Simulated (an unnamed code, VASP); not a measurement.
# Cross-check of Ta2N between VASP and the unnamed code, part 2 of 2

Aim: how closely do two programs agree when they are given the same cell, functional and k mesh? The cell is taken from a series of runs on this material, whose earlier steps may have relaxed, scaled, displaced or heated it; both programs get it as it stands.

VASP 6.6.1 and the unnamed code.

So far: The structure; the unnamed code: zone-centre phonons, PBE.

## Step 3: VASP: zone-centre phonons, PBE

Level of this step: PBE; plane waves and PAW (N, Ta_pv) (VASP).

The same cell, functional, mesh and smearing now go to VASP, with its own data sets.

Lines of VASP's logs that name or quote its potential files are left out.

Contents of INCAR:

```
SYSTEM = Ta2N
PREC = Accurate
ENCUT = 600
EDIFF = 1E-08
NELM = 120
ISMEAR = 1
SIGMA = 0.2
LREAL = .FALSE.
ALGO = Normal
GGA = PE
NBANDS = 19
LASPH = .TRUE.
LORBIT = 11
LWAVE = .FALSE.
LCHARG = .FALSE.
ISIF = 2
IBRION = 8
GGA_COMPAT = .FALSE.
NELMDL = -8
KPAR = 2
```

Contents of POSCAR:

```
Ta2N
1.0
    3.0925915406      0.0000000000      0.0000000000
   -1.5462957703      2.6782628377      0.0000000000
    0.0000000000      0.0000000000     28.6000000000
N Ta
1 2
Direct
    0.0000000000      0.0000000000      0.3496503497
    0.3333333333      0.6666666667      0.3905031094
    0.6666666667      0.3333333333      0.3087975900
```

Contents of KPOINTS:

```
Automatic mesh
0
Gamma
18 18 1
0 0 0
```

Potentials, in the order of the species: N and Ta_pv (PBE family, release 64).

Command:

```sh
mpirun -np 2 vasp_std
```

Numbers of over 12 decimals in the logs are rounded to 6 here.

The program printed:

```text
[banner, memory and clock lines left out]
running    2 mpi-ranks, on    1 nodes
 distrk:  each k-point on    1 cores,    2 groups
 distr:  one band on    1 cores,    1 groups

 POSCAR found type information on POSCAR N Ta
 POSCAR found :  2 types and       3 ions
 LDA part: xc-table for (Slater+PW92), standard interpolation
 POSCAR, INCAR and KPOINTS ok, starting setup
 FFT: planning ... GRIDC
 FFT: planning ... GRID_SOFT
 FFT: planning ... GRID
 WAVECAR not read
 entering main loop
       N       E                     dE             d eps       ncg     rms          rms(c)
DAV:   1     0.202869538681E+03    0.20287E+03   -0.14281E+04  1734   0.120E+03
DAV:   2    -0.168585849519E+02   -0.21973E+03   -0.21614E+03  1919   0.278E+02
DAV:   3    -0.347842543423E+02   -0.17926E+02   -0.17605E+02  1817   0.732E+01
DAV:   4    -0.353671584564E+02   -0.58290E+00   -0.57169E+00  1985   0.129E+01
DAV:   5    -0.353787591532E+02   -0.11601E-01   -0.11483E-01  1883   0.160E+00
DAV:   6    -0.353790020525E+02   -0.24290E-03   -0.24196E-03  1969   0.246E-01
DAV:   7    -0.353790091505E+02   -0.70980E-05   -0.70927E-05  1875   0.397E-02
DAV:   8    -0.353790093565E+02   -0.20596E-06   -0.20540E-06  2017   0.750E-03    0.264E+01
DAV:   9    -0.317310525350E+02    0.36480E+01   -0.29773E+01  1884   0.330E+01    0.120E+01
DAV:  10    -0.313952728892E+02    0.33578E+00   -0.31710E+00  1587   0.104E+01    0.555E+00
DAV:  11    -0.313208633804E+02    0.74410E-01   -0.37241E-01  1641   0.455E+00    0.545E-01
DAV:  12    -0.313175033177E+02    0.33601E-02   -0.76050E-02  1823   0.147E+00    0.315E-01
DAV:  13    -0.313165905858E+02    0.91273E-03   -0.19356E-02  1894   0.924E-01    0.156E-01
DAV:  14    -0.313159630756E+02    0.62751E-03   -0.38064E-03  1715   0.378E-01    0.360E-02
[...]
DAV:  22    -0.313162379291E+02   -0.64675E-05   -0.28453E-07  1782   0.238E-03    0.521E-04
DAV:  23    -0.313162464341E+02   -0.85050E-05   -0.25848E-07  1194   0.136E-03    0.203E-04
DAV:  24    -0.313162500106E+02   -0.35765E-05   -0.15104E-07  1258   0.847E-04    0.119E-04
DAV:  25    -0.313162509019E+02   -0.89128E-06   -0.19562E-08  1391   0.346E-04    0.820E-05
DAV:  26    -0.313162512215E+02   -0.31964E-06   -0.71569E-09  1112   0.270E-04    0.274E-05
DAV:  27    -0.313162512671E+02   -0.45531E-07   -0.82232E-10   983   0.111E-04    0.288E-05
DAV:  28    -0.313162512822E+02   -0.15139E-07   -0.87739E-11   808   0.652E-05    0.119E-05
DAV:  29    -0.313162512882E+02   -0.59968E-08   -0.16574E-11   800   0.414E-05
   1 F= -.31316251E+02 E0= -.31317206E+02  d E =0.286466E-02
 Linear response reoptimize wavefunctions to high precision
DAV:   1    -0.313162512901E+02   -0.19177E-08    0.10654E-10   905   0.259E-05
DAV:   2    -0.313162512901E+02    0.16371E-10    0.13467E-10   772   0.799E-06
 Linear response DOF=           4
 Linear response progress:
  Degree of freedom:   1/  4
       N       E                     dE             d eps       ncg     rms          rms(c)
RMM:   1    -0.232863185766E+00   -0.23286E+00    0.21291E-01  7313   0.283E+00
RMM:   2    -0.228482508526E+00    0.43807E-02   -0.17573E-02  5771   0.612E-01    0.268E-01
RMM:   3    -0.229679904810E+00   -0.11974E-02   -0.29090E-03  6275   0.230E-01    0.149E-01
RMM:   4    -0.231241877150E+00   -0.15620E-02   -0.72517E-04  5837   0.134E-01    0.255E-02
RMM:   5    -0.231249950495E+00   -0.80733E-05   -0.75684E-05  6631   0.402E-02    0.750E-03
RMM:   6    -0.231209140545E+00    0.40810E-04   -0.95555E-06  6815   0.121E-02    0.515E-03
RMM:   7    -0.231202736573E+00    0.64040E-05   -0.80577E-07  6507   0.320E-03    0.349E-03
RMM:   8    -0.231209109095E+00   -0.63725E-05   -0.32718E-07  5781   0.232E-03    0.652E-04
RMM:   9    -0.231207300352E+00    0.18087E-05   -0.28202E-07  6687   0.775E-04    0.214E-04
RMM:  10    -0.231209538572E+00   -0.22382E-05   -0.10171E-07  6208   0.398E-04    0.247E-04
RMM:  11    -0.231208970882E+00    0.56769E-06   -0.55675E-08  6427   0.190E-04    0.232E-05
RMM:  12    -0.231208965056E+00    0.58260E-08   -0.60606E-08  6980   0.946E-05    0.183E-05
 first order change of Fermi-energy   0.45919E-02
 force on displaced ion       1 direction 1 : -13.185   0.000   0.000
 Linear response progress:
  Degree of freedom:   2/  4
       N       E                     dE             d eps       ncg     rms          rms(c)
RMM:   1    -0.266768411662E+00   -0.26677E+00    0.21612E-01  2919   0.285E+00
RMM:   2    -0.261409271767E+00    0.53591E-02   -0.14963E-02  2386   0.631E-01    0.493E-01
RMM:   3    -0.262390844788E+00   -0.98157E-03   -0.21752E-03  2526   0.217E-01    0.296E-01
RMM:   4    -0.264379024472E+00   -0.19882E-02   -0.10413E-03  2307   0.163E-01    0.832E-02
RMM:   5    -0.264107262062E+00    0.27176E-03   -0.41286E-04  2455   0.923E-02    0.215E-02
RMM:   6    -0.263898351346E+00    0.20891E-03   -0.37556E-05  2469   0.322E-02    0.609E-03
RMM:   7    -0.263837287611E+00    0.61064E-04   -0.48327E-06  2523   0.993E-03    0.192E-03
RMM:   8    -0.263852035812E+00   -0.14748E-04   -0.64894E-07  2539   0.397E-03    0.551E-04
RMM:   9    -0.263852323084E+00   -0.28727E-06    0.11344E-07  2617   0.147E-03    0.205E-04
RMM:  10    -0.263854174387E+00   -0.18513E-05    0.19528E-07  2775   0.634E-04    0.126E-04
RMM:  11    -0.263853411434E+00    0.76295E-06   -0.11071E-07  2451   0.328E-04    0.828E-05
RMM:  12    -0.263853125487E+00    0.28595E-06    0.14056E-07  2408   0.190E-04    0.439E-05
RMM:  13    -0.263853079518E+00    0.45970E-07   -0.67828E-08  2670   0.210E-04    0.250E-05
RMM:  14    -0.263853086731E+00   -0.72131E-08    0.28928E-08  2510   0.141E-04    0.262E-05
 first order change of Fermi-energy   0.20456E-02
 force on displaced ion       1 direction 3 :   0.000  -0.000 -15.833
 Linear response progress:
  Degree of freedom:   3/  4
       N       E                     dE             d eps       ncg     rms          rms(c)
RMM:   1    -0.134546325631E+00   -0.13455E+00    0.12672E+01  6274   0.259E+01
RMM:   2    -0.164063469084E+00   -0.29517E-01   -0.42649E-02  9621   0.168E+00    0.211E-01
RMM:   3    -0.163310302738E+00    0.75317E-03   -0.68265E-03 10730   0.430E-01    0.117E-01
RMM:   4    -0.162454046695E+00    0.85626E-03   -0.91371E-04 12510   0.169E-01    0.384E-02
RMM:   5    -0.162268175144E+00    0.18587E-03   -0.87541E-05 13305   0.455E-02    0.123E-02
RMM:   6    -0.162249326461E+00    0.18849E-04   -0.33020E-05 12139   0.225E-02    0.109E-02
RMM:   7    -0.162241442267E+00    0.78842E-05   -0.37326E-05 11756   0.136E-02    0.200E-03
RMM:   8    -0.162244491123E+00   -0.30489E-05   -0.35579E-05 13713   0.598E-03    0.114E-03
RMM:   9    -0.162243086323E+00    0.14048E-05   -0.26883E-05 12406   0.279E-03    0.328E-04
RMM:  10    -0.162244118119E+00   -0.10318E-05   -0.17834E-05 13347   0.131E-03    0.158E-04
RMM:  11    -0.162244644833E+00   -0.52671E-06   -0.11556E-05 13247   0.801E-04    0.443E-05
RMM:  12    -0.162244784554E+00   -0.13972E-06   -0.74757E-06 13266   0.482E-04    0.203E-05
RMM:  13    -0.162244843346E+00   -0.58792E-07   -0.50353E-06 13879   0.344E-04    0.101E-05
RMM:  14    -0.162244886799E+00   -0.43454E-07   -0.31395E-06 13115   0.261E-04    0.687E-06
[...]
RMM:  18    -0.162244990198E+00   -0.24500E-07   -0.71771E-07 12288   0.136E-04    0.116E-06
RMM:  19    -0.162244974458E+00    0.15740E-07   -0.49528E-07 10430   0.124E-04    0.180E-06
RMM:  20    -0.162244973084E+00    0.13747E-08   -0.35182E-07  6701   0.115E-04    0.209E-06
RMM:  21    -0.162244972853E+00    0.23057E-09   -0.23995E-07  6136   0.110E-04    0.246E-06
RMM:  22    -0.162244975467E+00   -0.26143E-08   -0.18044E-07  6467   0.106E-04    0.229E-06
RMM:  23    -0.162244974430E+00    0.10371E-08   -0.12093E-07  6189   0.103E-04    0.259E-06
RMM:  24    -0.162244987752E+00   -0.13322E-07   -0.10300E-07 11511   0.103E-04    0.131E-06
RMM:  25    -0.162244993349E+00   -0.55968E-08   -0.82108E-08 10152   0.997E-05    0.126E-06
 first order change of Fermi-energy  -0.11690E-03
 force on displaced ion       2 direction 1 :  -7.533  -0.001   0.001
 Linear response progress:
  Degree of freedom:   4/  4
       N       E                     dE             d eps       ncg     rms          rms(c)
RMM:   1    -0.233141969482E+00   -0.23314E+00    0.12243E+01  1421   0.260E+01
RMM:   2    -0.267915316470E+00   -0.34773E-01   -0.51940E-02  2232   0.178E+00    0.448E-01
RMM:   3    -0.268069844765E+00   -0.15453E-03   -0.59035E-03  2363   0.374E-01    0.273E-01
RMM:   4    -0.270747049320E+00   -0.26772E-02   -0.58484E-03  2661   0.335E-01    0.260E-01
RMM:   5    -0.267736079291E+00    0.30110E-02   -0.24326E-03  2510   0.208E-01    0.334E-02
RMM:   6    -0.267520978974E+00    0.21510E-03   -0.18890E-04  2712   0.686E-02    0.117E-02
RMM:   7    -0.267472821643E+00    0.48157E-04   -0.28593E-05  2652   0.210E-02    0.584E-03
RMM:   8    -0.267447698475E+00    0.25123E-04   -0.28423E-06  2659   0.106E-02    0.202E-03
RMM:   9    -0.267455683793E+00   -0.79853E-05   -0.34969E-06  2733   0.544E-03    0.843E-04
RMM:  10    -0.267454347325E+00    0.13365E-05   -0.48474E-08  2762   0.223E-03    0.505E-04
RMM:  11    -0.267453662350E+00    0.68497E-06    0.12323E-07  2442   0.161E-03    0.236E-04
RMM:  12    -0.267453954377E+00   -0.29203E-06    0.20108E-07  2790   0.828E-04    0.131E-04
RMM:  13    -0.267454151606E+00   -0.19723E-06    0.52082E-07  2607   0.722E-04    0.858E-05
RMM:  14    -0.267454418828E+00   -0.26722E-06    0.42244E-07  2740   0.502E-04    0.586E-05
RMM:  15    -0.267454309314E+00    0.10951E-06    0.48841E-07  2565   0.389E-04    0.372E-05
RMM:  16    -0.267454352259E+00   -0.42945E-07    0.30846E-07  2582   0.256E-04    0.291E-05
RMM:  17    -0.267454457690E+00   -0.10543E-06    0.20240E-07  2569   0.221E-04    0.133E-05
RMM:  18    -0.267454476984E+00   -0.19295E-07    0.38134E-09  2688   0.199E-04    0.101E-05
RMM:  19    -0.267454460359E+00    0.16626E-07    0.13502E-07  2777   0.151E-04    0.357E-06
RMM:  20    -0.267454468221E+00   -0.78619E-08    0.80446E-08  2601   0.131E-04    0.305E-06
 first order change of Fermi-energy   0.12614E+00
 force on displaced ion       2 direction 3 :  -0.000   0.000 -14.628
 Linear response finished
```

From OUTCAR (step 3):

```text
ion  position               nearest neighbor table
   1  0.000  0.000  0.350-   2 2.13   3 2.13   3 2.13   2 2.13   3 2.13   2 2.13
   2  0.333  0.667  0.391-   1 2.13   1 2.13   1 2.13   3 2.94   3 2.94   3 2.94
   3  0.667  0.333  0.309-   1 2.13   1 2.13   1 2.13   2 2.94   2 2.94   2 2.94

  LATTYP: Found a hexagonal cell.
 ALAT       =     3.0925915406
 C/A-ratio  =     9.2479073374

 Subroutine GETGRP returns: Found 12 space group operations
 (whereof  6 operations were pure point group operations)

The static configuration has the point symmetry C_3v.
 The point group associated with its full space group is D_3d.

 Found     37 irreducible k-points:

   k-points           NKPTS =     37   k-points in BZ     NKDIM =     37   number of bands    NBANDS=     19

   dimension x,y,z NGX =    28 NGY =   28 NGZ =  240
   dimension x,y,z NGXF=    56 NGYF=   56 NGZF=  480

   ENCUT  =  600.0 eV  44.10 Ry    6.64 a.u.   6.18  6.18 57.12*2*pi/ulx,y,z

   NELECT =      27.0000    total number of electrons

 k-points in reciprocal lattice and weights: Automatic mesh
   0.00000000  0.00000000  0.00000000       0.003
   0.05555556 -0.00000000  0.00000000       0.019
   0.11111111 -0.00000000  0.00000000       0.019
   0.16666667 -0.00000000  0.00000000       0.019
   0.22222222 -0.00000000  0.00000000       0.019
   0.27777778 -0.00000000  0.00000000       0.019
   0.33333333 -0.00000000  0.00000000       0.019
   0.38888889 -0.00000000  0.00000000       0.019
   0.44444444 -0.00000000  0.00000000       0.019
[...]
0.33333333  0.27777778  0.00000000       0.037
   0.33333333  0.33333333  0.00000000       0.006

 average (electrostatic) potential at core
       1 -73.8029       2 -46.1727       3 -46.1727

  Total        0.1238026      0.1238026      0.0781410      0.0000000      0.0000000      0.0000000
  in kB        0.8373334      0.8373334      0.5285036      0.0000000      0.0000000      0.0000000
  external PRESSURE =       0.7343901 kB  Pullay stress =       0.0000000 kB

  energy-cutoff  :      600.00
  volume of cell :      236.89
      direct lattice vectors                 reciprocal lattice vectors
     3.092591541  0.000000000  0.000000000     0.323353403  0.186688174  0.000000000
    -1.546295770  2.678262838  0.000000000     0.000000000  0.373376349  0.000000000
     0.000000000  0.000000000 28.600000000     0.000000000  0.000000000  0.034965035

 POSITION                                       TOTAL-FORCE (eV/Angst)
 -----------------------------------------------------------------------------------
      0.00000      0.00000     10.00000         0.000000      0.000000     -0.000000
     -0.00000      1.78551     11.16839         0.000000     -0.000000      0.048654
      1.54630      0.89275      8.83161        -0.000000      0.000000     -0.048654
 -----------------------------------------------------------------------------------
    total drift:                                0.000000      0.000000     -0.000004

 Eigenvectors and eigenvalues of the dynamical matrix
 ----------------------------------------------------

   1 f  =   16.943217 THz   106.457370 2PiTHz  565.164872 cm-1    70.071482 meV
             X         Y         Z           dx          dy          dz
      0.000000  0.000000 10.000000     0.000000   -0.000000    0.981193
     -0.000000  1.785509 11.168389    -0.000000    0.000000   -0.136492
      1.546296  0.892754  8.831611    -0.000000    0.000000   -0.136492

   2 f  =   15.461998 THz    97.150601 2PiTHz  515.756752 cm-1    63.945659 meV
             X         Y         Z           dx          dy          dz
      0.000000  0.000000 10.000000    -0.000000    0.981182    0.000000
     -0.000000  1.785509 11.168389     0.000000   -0.136531   -0.000000
      1.546296  0.892754  8.831611     0.000000   -0.136531   -0.000000

   3 f  =   15.461998 THz    97.150601 2PiTHz  515.756752 cm-1    63.945659 meV
             X         Y         Z           dx          dy          dz
      0.000000  0.000000 10.000000    -0.981182   -0.000000    0.000000
     -0.000000  1.785509 11.168389     0.136531    0.000000   -0.000000
      1.546296  0.892754  8.831611     0.136531    0.000000   -0.000000

   4 f  =    5.368241 THz    33.729651 2PiTHz  179.065237 cm-1    22.201250 meV
             X         Y         Z           dx          dy          dz
      0.000000  0.000000 10.000000    -0.000000   -0.000000    0.000000
     -0.000000  1.785509 11.168389     0.000000    0.000000   -0.707107
      1.546296  0.892754  8.831611    -0.000000   -0.000000    0.707107

   5 f  =    3.381756 THz    21.248198 2PiTHz  112.803232 cm-1    13.985812 meV
             X         Y         Z           dx          dy          dz
      0.000000  0.000000 10.000000     0.000000    0.000000   -0.000000
     -0.000000  1.785509 11.168389    -0.000024    0.707107   -0.000000
      1.546296  0.892754  8.831611     0.000024   -0.707107   -0.000000

   6 f  =    3.381756 THz    21.248198 2PiTHz  112.803232 cm-1    13.985812 meV
             X         Y         Z           dx          dy          dz
      0.000000  0.000000 10.000000     0.000000   -0.000000   -0.000000
     -0.000000  1.785509 11.168389    -0.707107   -0.000024    0.000000
      1.546296  0.892754  8.831611     0.707107    0.000024    0.000000

   7 f/i=    0.000592 THz     0.003718 2PiTHz    0.019738 cm-1     0.002447 meV
             X         Y         Z           dx          dy          dz
      0.000000  0.000000 10.000000     0.000000    0.000000    0.193029
     -0.000000  1.785509 11.168389     0.000000    0.000000    0.693808
      1.546296  0.892754  8.831611     0.000000    0.000000    0.693808

   8 f/i=    0.001413 THz     0.008880 2PiTHz    0.047144 cm-1     0.005845 meV
             X         Y         Z           dx          dy          dz
      0.000000  0.000000 10.000000    -0.190479    0.031612   -0.000000
     -0.000000  1.785509 11.168389    -0.684439    0.113592   -0.000000
      1.546296  0.892754  8.831611    -0.684439    0.113592   -0.000000

   9 f/i=    0.001413 THz     0.008880 2PiTHz    0.047144 cm-1     0.005845 meV
             X         Y         Z           dx          dy          dz
      0.000000  0.000000 10.000000     0.031612    0.190479   -0.000000
     -0.000000  1.785509 11.168389     0.113592    0.684439   -0.000000
      1.546296  0.892754  8.831611     0.113592    0.684439   -0.000000

 ELASTIC MODULI CONTR FROM IONIC RELAXATION (kBar)
 Direction    XX          YY          ZZ          XY          YZ          ZX
 --------------------------------------------------------------------------------
 XX        -196.8240   -196.2680   -278.0173      0.0000      4.6415     -0.0000
 YY        -196.2680   -196.8240   -278.0173      0.0000     -4.6415     -0.0000
 ZZ        -278.0173   -278.0173   -393.2597      0.0000     -0.0000     -0.0000
 XY           0.0000      0.0000      0.0000     -0.2780     -0.0000      6.2561
 YZ           4.6415     -4.6415     -0.0000     -0.0000    -77.4989      0.0000
 ZX          -0.0000     -0.0000     -0.0000      6.2561      0.0000   -140.7981
 --------------------------------------------------------------------------------
```

This run has no spin polarisation. Its electron count is odd, so without a moment it is a metal by construction.

## Step 4: Side by side

Known differences besides the potentials themselves: the unnamed code cuts the interaction across the vacuum, VASP repeats the sheet without a dipole correction; the data sets hold 31 valence electrons in the unnamed code (on its default PAW (the set named soft_2) files) and 27 in VASP; the cutoff is 420 eV in the unnamed code and 600 eV in VASP. Total energies have different zeros and are not compared.

Compared:

```tsv
quantity	unnamed code	VASP	difference
optical mode 1 to 2 (cm⁻¹)	112.4	112.8	-0.34 %
optical mode 3 (cm⁻¹)	177.9	179.1	-0.66 %
optical mode 4 to 5 (cm⁻¹)	513.4	515.8	-0.46 %
optical mode 6 (cm⁻¹)	562.6	565.2	-0.45 %
```

Modes are paired by rising frequency, not by their patterns, so a pair may set unlike modes beside each other; they are those without the splitting of longitudinal modes. Where the cell holds vacuum, a pressure given here is an average over it and none of the material.

## Step 5: What came out

```yaml
r_m_s_difference_of_the_optical_zone_centre_modes_each_program_s_sorted_by_frequency_zone_centre_phonons_pbe: 1.8 cm⁻¹
difference_in_optical_mode_3_zone_centre_phonons_pbe: -0.7 %
```

**Reading.** The r.m.s. difference of the optical zone-centre modes, each program's sorted by frequency is 1.8 cm⁻¹ (zone-centre phonons, PBE). The data sets hold unlike numbers of valence electrons (31 in the unnamed code and 27 in VASP), so part of the differences may come from the potentials. Among the rows given in per cent, the largest difference of the zone-centre phonons, PBE pair is in optical mode 3, -0.7 %. Such differences can come from data sets, numerical settings and the points named under the comparisons, not from the functional's error against experiment.

[Lines on the potential files, build, host, timing and source positions are cut from VASP's logs without a mark.]

[Logs are printed without paths, hosts, clocks, repeated set-up lines and the standing remarks that a program may print on its own settings, such as how far it seeks lower states.]

[Hosts, paths, dates, database ids (printed as entryN), source tags and the programs' standing remarks are cut or masked in the printed files.]

[VASP runs that did not converge can be left out without a line of their own.]
